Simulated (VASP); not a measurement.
Calculation: LDA (Ceperley-Alder, Perdew-Zunger), VASP's LDA PAW potentials (set 64) (plane waves; VASP 6.6.1).

A VASP calculation is set up with these files.

### POSCAR
```
MnSb
1
    1.9515322685    -3.3801531101     0.0000000000
    1.9515322685     3.3801531101     0.0000000000
    0.0000000000    -0.0000000000     5.2860361717
Mn Sb
2 2
Direct
  0.0000000000   0.0000000000   0.5000000000
  0.0000000000   0.0000000000   0.0000000000
  0.3333330000   0.6666670000   0.2500000000
  0.6666670000   0.3333330000   0.7500000000
```

KPOINTS:
```
Automatic mesh
0
Gamma
9 9 6
0 0 0
```

### INCAR
```
SYSTEM = MnSb
PREC = Accurate
ENCUT = 500
EDIFF = 1E-6
NELM = 100
ALGO = Normal
LREAL = .FALSE.
LASPH = .TRUE.
ISMEAR = 1
SIGMA = 0.1
LMAXMIX = 4
ISPIN = 2
MAGMOM = 2.1 2.1 -0.1 -0.1
LORBIT = 10
LWAVE = .FALSE.
LCHARG = .FALSE.
IBRION = 2
ISIF = 3
NSW = 40
EDIFFG = -0.02
```

POTCAR, in this order: Mn_pv Sb (LDA.64 set). Program: vasp_std.

Output

File OSZICAR:
```
       N       E                     dE             d eps       ncg     rms          rms(c)
DAV:   1     0.323146922148E+03    0.32315E+03   -0.18949E+04  5104   0.153E+03
DAV:   2    -0.144783217496E+02   -0.33763E+03   -0.32839E+03  4896   0.419E+02
DAV:   3    -0.310512929425E+02   -0.16573E+02   -0.16083E+02  5760   0.104E+02
DAV:   4    -0.313823063287E+02   -0.33101E+00   -0.33061E+00  5008   0.149E+01
DAV:   5    -0.313904256144E+02   -0.81193E-02   -0.81190E-02  5560   0.258E+00    0.163E+01
DAV:   6    -0.326055134898E+02   -0.12151E+01   -0.34562E+01  5136   0.593E+01    0.171E+01
DAV:   7    -0.294985982293E+02    0.31069E+01   -0.15593E+01  5032   0.419E+01    0.618E+00
DAV:   8    -0.294812307799E+02    0.17367E-01   -0.75662E-01  4704   0.487E+00    0.237E+00
DAV:   9    -0.294622532974E+02    0.18977E-01   -0.12261E-01  5176   0.314E+00    0.906E-01
DAV:  10    -0.294637442297E+02   -0.14909E-02   -0.74218E-03  5024   0.674E-01    0.562E-01
DAV:  11    -0.294634302206E+02    0.31401E-03   -0.21393E-03  5352   0.342E-01    0.264E-01
DAV:  12    -0.294633890401E+02    0.41181E-04   -0.33374E-04  5024   0.152E-01    0.150E-01
DAV:  13    -0.294633718358E+02    0.17204E-04   -0.80989E-05  5336   0.690E-02    0.694E-02
DAV:  14    -0.294633706646E+02    0.11711E-05   -0.58801E-06  4680   0.208E-02    0.339E-02
DAV:  15    -0.294633706823E+02   -0.17652E-07   -0.94236E-07  2720   0.955E-03
   1 F= -.29463371E+02 E0= -.29462547E+02  d E =-.294634E+02  mag=     4.2668
```

OUTCAR:
```
------------------------ aborting loop because EDIFF is reached ----------------------------------------
  FORCE on cell =-STRESS in cart. coord.  units (eV):
  Direction    XX          YY          ZZ          XY          YZ          ZX
  --------------------------------------------------------------------------------------
  Total       -0.0570094     -0.0570094      0.0377335      0.0000000     -0.0000000      0.0000000
  in kB       -1.3097400     -1.3097401      0.8668935      0.0000000     -0.0000000      0.0000000
  external PRESSURE =      -0.5841955 kB  Pullay stress =       0.0000000 kB
  volume of cell :       69.74
      direct lattice vectors                 reciprocal lattice vectors
     1.951532269 -3.380153110  0.000000000     0.256208933 -0.147922293  0.000000000
     1.951532269  3.380153110  0.000000000     0.256208933  0.147922293  0.000000000
     0.000000000  0.000000000  5.286036172     0.000000000  0.000000000  0.189177669
 POSITION                                       TOTAL-FORCE (eV/Angst)
 -----------------------------------------------------------------------------------
      0.00000      0.00000      2.64302        -0.000000      0.000000      0.000000
      0.00000      0.00000      0.00000        -0.000000      0.000000      0.000000
      1.95153      1.12672      1.32151         0.000000     -0.000000     -0.000000
      1.95153     -1.12672      3.96453         0.000000      0.000000      0.000000
 -----------------------------------------------------------------------------------
    total drift:                                0.000000      0.000000      0.000000
  FREE ENERGIE OF THE ION-ELECTRON SYSTEM (eV)
  ---------------------------------------------------
  free  energy   TOTEN  =       -29.4633706823 eV

  energy  without entropy=      -29.4609004458  energy(sigma->0) =      -29.46254727

 total charge

# of ion       s       p       d       tot
------------------------------------------
    1        0.319   6.287   5.258  11.864
    2        0.319   6.287   5.258  11.864
    3        1.121   1.349   0.084   2.554
    4        1.121   1.349   0.084   2.554
--------------------------------------------------
tot          2.879  15.271  10.686  28.835

 magnetization (x)

# of ion       s       p       d       tot
------------------------------------------
    1        0.019   0.017   2.113   2.149
    2        0.019   0.017   2.113   2.149
    3       -0.009  -0.077   0.006  -0.081
    4       -0.009  -0.077   0.006  -0.081
--------------------------------------------------
tot          0.020  -0.121   4.237   4.136

 reached required accuracy - stopping structural energy minimisation
```
(Selected blocks of OUTCAR.)

The compound is MnSb in the NiAs type structure. It was relaxed first, which changed the volume by -18 %. The state is ferromagnetic with a low moment of about 2.1 μB per Mn, well below the measured one. This run starts from that moment and doesn't test whether a high-moment state with a larger cell lies lower in LDA.
